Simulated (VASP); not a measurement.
Consider the following.

```
CELL_PARAMETERS angstrom
      0.00000     3.23000     3.23000
      3.23000     0.00000     3.23000
      3.23000     3.23000     0.00000
ATOMIC_POSITIONS crystal
  Hg 0.98916 0.01084 0.02632
  Te 0.25000 0.25000 0.25000
```

These are PBE GGA, VASP's PBE PAW potentials (set 64) (plane waves; VASP) values and carry that method's errors. Numerical set-up: 400 eV cut-off, 6×6×6 Γ-centred mesh, Gaussian smearing of 0.050 eV, potentials Hg Te.

Question: The ions are relaxed. What does this cell relax into?

Answer: 
```
CELL_PARAMETERS angstrom
      0.00000     3.23000     3.23000
      3.23000     0.00000     3.23000
      3.23000     3.23000     0.00000
ATOMIC_POSITIONS crystal
  Hg 0.99462 0.00532 0.01306
  Te 0.24455 0.25552 0.26325
```
Space group F-43m (216), at a tolerance of 0.03 Å.

Question: How much energy does the relaxation gain?

Answer: The energy (σ→0) changes by -17.3 meV/atom, in 6 ionic steps.

The compound is HgTe in the zinc blende structure. In the starting cell atoms are displaced from their ideal sites. This run relaxes the ions in a fixed cell.
